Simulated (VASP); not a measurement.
These are HSE06 screened hybrid, VASP's PBE PAW potentials (set 64) (plane waves; VASP 6.6.1) values and carry that method's errors.

Input for VASP

**POSCAR**
```
C63
1
    7.1465551590     0.0000000000     0.0000000000
    0.0000000000     7.1465551590     0.0000000000
    0.0000000000     0.0000000000     7.1465551590
C
63
Direct
  0.4993978149   0.9996914944   0.9996278840
  0.6261646845   0.1239186825   0.1239167001
  0.7489116476   0.2491827850   0.9987794462
  0.8761063891   0.3739851082   0.1243107176
  0.7488798038   0.9987773927   0.2491820124
  0.8761108340   0.1243421064   0.3739478927
  0.9993084202   0.9987251746   0.9987240791
  0.1258335148   0.1249879669   0.1249509867
  0.2494100761   0.2488360308   0.9992542088
  0.3757317847   0.3757682097   0.1248842790
  0.4989574472   0.4986675158   0.9986815779
  0.6251897633   0.6253425108   0.1252906815
  0.7494664160   0.7487472513   0.9996282593
  0.8756435367   0.8745884249   0.1248651670
  0.2494060154   0.9993132345   0.2488103991
  0.3757547270   0.1249485664   0.3757459004
  0.4988351883   0.2517294161   0.2517201151
  0.6329525584   0.3655955968   0.3655252512
  0.7460269264   0.5000498910   0.2521188319
  0.8752601963   0.6249681143   0.3759156979
  0.4989706622   0.9986689206   0.4986668406
  0.6252062414   0.1253587135   0.6252859910
  0.7460658013   0.2521279527   0.5000115474
  0.8752907071   0.3759109318   0.6249668212
  0.7494556886   0.9996542576   0.7486963986
  0.8756801221   0.1248815857   0.8745872982
  0.9993286128   0.4994426587   0.9997326950
  0.1244198968   0.6245413874   0.1232531584
  0.2494134890   0.7486120308   0.9980639540
  0.3756543030   0.8761609450   0.1231778609
  0.9991829889   0.2493221212   0.2492841506
  0.1264323646   0.3757649794   0.3757135648
  0.2499394315   0.5003191138   0.2493189440
  0.3653702707   0.6345715878   0.3612184425
  0.4976194518   0.7487249042   0.2488275581
  0.6252471116   0.8743376239   0.3756260454
  0.9993192158   0.9997405534   0.4994180842
  0.1244730315   0.1232757758   0.6244987640
  0.2499822538   0.2494008325   0.5003069919
  0.3654221322   0.3613822766   0.6345445161
  0.6381429742   0.6352566775   0.6353498571
  0.7500733981   0.7497871822   0.5001361222
  0.8770952844   0.8758783857   0.6240718342
  0.2494478417   0.9981016161   0.7485132172
  0.3756857505   0.1232534855   0.8760815576
  0.4976828579   0.2489148376   0.7486979900
  0.6252986149   0.3756612120   0.8743738969
  0.7501066039   0.5001336228   0.7498096118
  0.8771148812   0.6241307660   0.8758520103
  0.9988372382   0.7485101623   0.2488918147
  0.1252656197   0.8752513958   0.3739023930
  0.9993509821   0.4987273004   0.4987232716
  0.1272747525   0.6243369270   0.6242806954
  0.2514005609   0.7469868538   0.4982707094
  0.3767617643   0.8739232975   0.6242857531
  0.9988835402   0.2488718234   0.7485019132
  0.1252653566   0.3739238469   0.8752304725
  0.2514190516   0.4983409713   0.7469590286
  0.3767518201   0.6243249123   0.8739333268
  0.5002402077   0.7487238854   0.7487376290
  0.6258767121   0.8754412204   0.8754089833
  0.0003412186   0.7485786067   0.7485295480
  0.1261754474   0.8742293857   0.8741786492
```

File KPOINTS:
```
Automatic mesh
0
Gamma
1 1 1
0 0 0
```

### INCAR
```
SYSTEM = C63
PREC = Normal
ENCUT = 400
EDIFF = 1E-5
NELM = 50
ALGO = Normal
LREAL = Auto
LASPH = .TRUE.
ISMEAR = 0
SIGMA = 0.05
GGA = PE
LWAVE = .FALSE.
LCHARG = .FALSE.
NELMIN = 4
ISYM = 0
NELECT = 251.0
ISPIN = 2
NUPDOWN = 3
MAGMOM = 63*0.0476
LORBIT = 10
HFSCREEN = 0.2
AEXX = 0.25
LHFCALC = .TRUE.
PRECFOCK = Fast
ISIF = 0
```

POTCAR, in this order: C (PBE.64 set). Program: vasp_gam. Read from the step before: WAVECAR.

Output of the run:

**OSZICAR**
```
       N       E                     dE             d eps       ncg     rms          rms(c)
DAV:   1    -0.663567184539E+03   -0.66357E+03   -0.85429E+00   632   0.804E+00    0.403E+00
DAV:   2    -0.663609791663E+03   -0.42607E-01   -0.22302E-01   708   0.101E+00    0.242E+00
DAV:   3    -0.663601867238E+03    0.79244E-02   -0.57265E-02   704   0.449E-01    0.132E+00
DAV:   4    -0.663600897435E+03    0.96980E-03   -0.19133E-02   722   0.234E-01    0.716E-01
DAV:   5    -0.663600816619E+03    0.80816E-04   -0.70265E-03   712   0.148E-01    0.385E-01
DAV:   6    -0.663600959051E+03   -0.14243E-03   -0.26436E-03   716   0.858E-02    0.207E-01
DAV:   7    -0.663601026273E+03   -0.67222E-04   -0.87237E-04   714   0.431E-02    0.117E-01
DAV:   8    -0.663601053559E+03   -0.27286E-04   -0.33749E-04   708   0.260E-02    0.665E-02
DAV:   9    -0.663601065138E+03   -0.11579E-04   -0.12867E-04   538   0.162E-02    0.389E-02
DAV:  10    -0.663601069422E+03   -0.42842E-05   -0.52215E-05   490   0.114E-02
   1 F= -.66360107E+03 E0= -.66360107E+03  d E =-.286569E-11  mag=     3.0000
```

OUTCAR:
```
------------------------ aborting loop because EDIFF is reached ----------------------------------------
  volume of cell :      365.00
      direct lattice vectors                 reciprocal lattice vectors
     7.146555159  0.000000000  0.000000000     0.139927556  0.000000000  0.000000000
     0.000000000  7.146555159  0.000000000     0.000000000  0.139927556  0.000000000
     0.000000000  0.000000000  7.146555159     0.000000000  0.000000000  0.139927556
 POSITION                                       TOTAL-FORCE (eV/Angst)
 -----------------------------------------------------------------------------------
      3.56897      7.14435      7.14390        -0.056331     -0.018493     -0.013914
      4.47492      0.88559      0.88558         0.043432      0.073866      0.068808
      5.35214      1.78080      7.13783        -0.017607      0.000939     -0.016433
      6.26114      2.67271      0.88839         0.016732      0.009998      0.034897
      5.35191      7.13782      1.78079        -0.014477     -0.016781     -0.002554
      6.26117      0.88862      2.67244         0.015679      0.029977      0.012148
      7.14161      7.13744      7.13744        -0.037335      0.014541      0.009540
      0.89928      0.89323      0.89297         0.049398      0.012517      0.014059
      1.78242      1.77832      7.14123        -0.050151     -0.034057     -0.002130
      2.68519      2.68545      0.89249         0.021526     -0.006370      0.022005
      3.56583      3.56375      7.13713        -0.021952      0.046776     -0.000050
      4.46795      4.46904      0.89540         0.001929     -0.045561      0.011977
      5.35610      5.35096      7.14390        -0.002191      0.039135      0.008721
      6.25783      6.25029      0.89236         0.044375     -0.000333     -0.001327
      1.78239      7.14165      1.77814        -0.050379     -0.003047     -0.034233
      2.68535      0.89295      2.68529         0.018186      0.011505      0.000346
      3.56495      1.79900      1.79893        -0.163004     -0.068969     -0.078264
      4.52343      2.61275      2.61225         0.135330     -0.034162     -0.019014
      5.33152      3.57363      1.80178         0.053537      0.042796     -0.100933
      6.25510      4.46637      2.68650         0.025490     -0.022038     -0.002523
      3.56592      7.13704      3.56375        -0.025535      0.009717      0.036372
      4.46807      0.89588      4.46864         0.002452      0.001344     -0.038555
      5.33180      1.80185      3.57336         0.045843     -0.089682      0.037736
      6.25531      2.68647      4.46636         0.024919     -0.003468     -0.023319
      5.35603      7.14408      5.35060         0.002381      0.013162      0.044242
      6.25810      0.89247      6.25029         0.037156     -0.006775     -0.005731
      7.14176      3.56929      7.14464        -0.031106     -0.043720     -0.024081
      0.88917      4.46332      0.88084         0.097272     -0.002172      0.067169
      1.78245      5.35000      7.13272        -0.029128      0.007464     -0.017724
      2.68463      6.26153      0.88030         0.054481     -0.016225      0.049208
      7.14072      1.78179      1.78152        -0.028340     -0.017407     -0.016633
      0.90356      2.68543      2.68506         0.058397     -0.024373     -0.017294
      1.78621      3.57556      1.78177        -0.148816     -0.108959     -0.126986
      2.61114      4.53500      2.58147        -0.034935      0.071118     -0.051403
      3.55626      5.35080      1.77826         0.011440      0.109983     -0.115731
      4.46836      6.24850      2.68443         0.031488     -0.020742     -0.022378
      7.14169      7.14470      3.56912        -0.025076     -0.015765     -0.049919
      0.88955      0.88100      4.46301         0.090600      0.071054     -0.003675
      1.78651      1.78236      3.57547        -0.151711     -0.128794     -0.113996
      2.61151      2.58264      4.53481        -0.034971     -0.072349      0.068729
      4.56052      4.53990      4.54056         0.144142      0.073800      0.048465
      5.36044      5.35840      3.57425         0.097697      0.106278     -0.059830
      6.26821      6.25951      4.45996        -0.018665     -0.027721     -0.010844
      1.78269      7.13299      5.34929        -0.031261     -0.021329      0.023464
      2.68486      0.88084      6.26097         0.052722      0.043986     -0.015038
      3.55672      1.77888      5.35061         0.002354     -0.114213      0.105386
      4.46873      2.68468      6.24876         0.025644     -0.029286     -0.027382
      5.36068      3.57423      5.35856         0.101758     -0.062296      0.112315
      6.26835      4.46038      6.25932        -0.016282     -0.017284     -0.027652
      7.13825      5.34927      1.77872        -0.036850      0.038119     -0.013345
      0.89522      6.25503      2.67211         0.029090      0.007714      0.055615
      7.14192      3.56418      3.56415        -0.034750      0.035739      0.031123
      0.90958      4.46186      4.46146         0.035327     -0.034127     -0.028538
      1.79665      5.33838      3.56092        -0.140390      0.096136     -0.008126
      2.69255      6.24554      4.46149         0.019391     -0.006851     -0.019093
      7.13858      1.77858      5.34921        -0.040926     -0.005570      0.036302
      0.89522      2.67227      6.25488         0.033215      0.059766      0.003718
      1.79678      3.56142      5.33818        -0.147659     -0.008735      0.100550
      2.69248      4.46177      6.24561         0.016835     -0.018241     -0.007916
      3.57499      5.35080      5.35089        -0.052672      0.079576      0.079368
      4.47286      6.25639      6.25616        -0.003048     -0.003518     -0.006181
      0.00244      5.34976      5.34941        -0.014809      0.025137      0.026496
      0.90172      6.24773      6.24737         0.020141      0.017270      0.013982
 -----------------------------------------------------------------------------------
    total drift:                               -0.049980      0.011445      0.020087
  FREE ENERGIE OF THE ION-ELECTRON SYSTEM (eV)
  ---------------------------------------------------
  free  energy   TOTEN  =      -663.6010694221 eV

  energy  without entropy=     -663.6010694221  energy(sigma->0) =     -663.60106942

  exchange ACFDT corr.  =         0.00000000  see jH, gK, PRB 81, 115126

 total charge

# of ion       s       p       d       tot
------------------------------------------
    1        0.837   1.751   0.000   2.588
    2        0.834   1.724   0.000   2.558
    3        0.831   1.739   0.000   2.569
    4        0.834   1.716   0.000   2.550
    5        0.831   1.739   0.000   2.569
    6        0.834   1.716   0.000   2.550
    7        0.830   1.735   0.000   2.565
    8        0.832   1.736   0.000   2.569
    9        0.831   1.740   0.000   2.571
   10        0.832   1.736   0.000   2.567
   11        0.832   1.741   0.000   2.573
   12        0.833   1.733   0.000   2.566
   13        0.830   1.738   0.000   2.568
   14        0.832   1.739   0.000   2.571
   15        0.831   1.740   0.000   2.570
   16        0.832   1.736   0.000   2.567
   17        0.832   1.744   0.000   2.576
   18        0.860   1.638   0.000   2.498
   19        0.833   1.734   0.000   2.567
   20        0.831   1.737   0.000   2.568
   21        0.832   1.741   0.000   2.573
   22        0.833   1.733   0.000   2.566
   23        0.833   1.734   0.000   2.567
   24        0.831   1.737   0.000   2.568
   25        0.830   1.738   0.000   2.568
...
```
(Selected blocks of OUTCAR.)

The cell is charged, with a uniform compensating background. The supercell is sampled at Γ alone, which is coarse: total energies, pressure and levels can be off, energies of defects by several tenths of an eV.

The cell is a supercell with a defect, built from C (diamond): vac_C, charge +1. Its total moment is held at 3 μB (NUPDOWN = 3), a high-spin state. The low-spin state with 1 μB isn't shown here and may lie lower, so this energy needn't be that of the ground state. The cell's shape comes from a PBE relaxation.
